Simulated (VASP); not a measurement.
All values below come from LDA (Ceperley-Alder, Perdew-Zunger), VASP's LDA PAW potentials (set 64) (plane waves; VASP).

A VASP calculation is set up with these files.

### KPOINTS
```
K-points
0
G
 7 7 7
0 0 0
```

INCAR:
```
LCHARG  =  .FALSE.
IBRION  =  2   ! conjugate gradients
ENCUT  =  520   ! plane-wave cut-off (eV)
ISMEAR  =  0   ! Gaussian
ISIF  =  3
LMAXMIX  =  4
ALGO  =  Normal   ! blocked Davidson
LWAVE  =  .FALSE.
LASPH  =  .TRUE.
NELM  =  100
EDIFFG  =  -0.01
SIGMA  =  0.05   ! width (eV)
EDIFF  =  1E-6   ! SCF stop (eV)
PREC  =  Accurate
NSW  =  60   ! most ionic steps
SYSTEM  =  Li2Se
LREAL  =  .FALSE.
```

**POSCAR**
```
Li2Se
1.0
  0.0000000000   2.9262530270   2.9262530270
  2.9262530270   0.0000000000   2.9262530270
  2.9262530270   2.9262530270   0.0000000000
Li Se
2 1
Cart
  1.4631265135   1.4631265135   1.4631265135
  4.3893795405   4.3893795405   4.3893795405
  0.0000000000   0.0000000000   0.0000000000
```

POTCAR, in this order: Li_sv Se (LDA.64 set). Program: vasp_std.

Output of the run:

### OSZICAR
```
       N       E                     dE             d eps       ncg     rms          rms(c)
DAV:   1     0.403328074270E+02    0.40333E+02   -0.55691E+03   400   0.116E+03
DAV:   2    -0.640857651240E+01   -0.46741E+02   -0.43724E+02   492   0.200E+02
DAV:   3    -0.120664057215E+02   -0.56578E+01   -0.56376E+01   682   0.561E+01
DAV:   4    -0.124067317674E+02   -0.34033E+00   -0.33990E+00   626   0.130E+01
DAV:   5    -0.124098507063E+02   -0.31189E-02   -0.31183E-02   566   0.138E+00    0.285E+00
DAV:   6    -0.122135721569E+02    0.19628E+00   -0.32226E-01   428   0.245E+00    0.175E+00
DAV:   7    -0.121813935700E+02    0.32179E-01   -0.14484E-01   568   0.173E+00    0.720E-01
DAV:   8    -0.121806805434E+02    0.71303E-03   -0.12837E-02   490   0.823E-01    0.197E-01
DAV:   9    -0.121805358187E+02    0.14472E-03   -0.92849E-04   542   0.163E-01    0.108E-01
DAV:  10    -0.121805902757E+02   -0.54457E-04   -0.71028E-05   456   0.667E-02    0.362E-02
DAV:  11    -0.121805899175E+02    0.35820E-06   -0.59156E-06   540   0.220E-02
   1 F= -.12180590E+02 E0= -.12180590E+02  d E =-.121806E+02
```

File OUTCAR:
```
------------------------ aborting loop because EDIFF is reached ----------------------------------------
  FORCE on cell =-STRESS in cart. coord.  units (eV):
  Direction    XX          YY          ZZ          XY          YZ          ZX
  --------------------------------------------------------------------------------------
  Total       -0.0110481     -0.0110481     -0.0110481      0.0000000      0.0000000      0.0000000
  in kB       -0.3532091     -0.3532091     -0.3532091      0.0000000      0.0000000      0.0000000
  external PRESSURE =      -0.3532091 kB  Pullay stress =       0.0000000 kB
  volume of cell :       50.11
      direct lattice vectors                 reciprocal lattice vectors
     0.000000000  2.926253027  2.926253027    -0.170866974  0.170866974  0.170866974
     2.926253027  0.000000000  2.926253027     0.170866974 -0.170866974  0.170866974
     2.926253027  2.926253027  0.000000000     0.170866974  0.170866974 -0.170866974
 POSITION                                       TOTAL-FORCE (eV/Angst)
 -----------------------------------------------------------------------------------
      1.46313      1.46313      1.46313         0.000000      0.000000      0.000000
      4.38938      4.38938      4.38938        -0.000000     -0.000000     -0.000000
      0.00000      0.00000      0.00000         0.000000      0.000000     -0.000000
 -----------------------------------------------------------------------------------
    total drift:                               -0.000000     -0.000000      0.000000
  FREE ENERGIE OF THE ION-ELECTRON SYSTEM (eV)
  ---------------------------------------------------
  free  energy   TOTEN  =       -12.1805899175 eV

  energy  without entropy=      -12.1805899175  energy(sigma->0) =      -12.18058992

 reached required accuracy - stopping structural energy minimisation
```
(Selected blocks of OUTCAR.)

The compound is Li2Se in the antifluorite structure. It was relaxed first, which changed the volume by -7 %. The start is the result of an earlier pass.
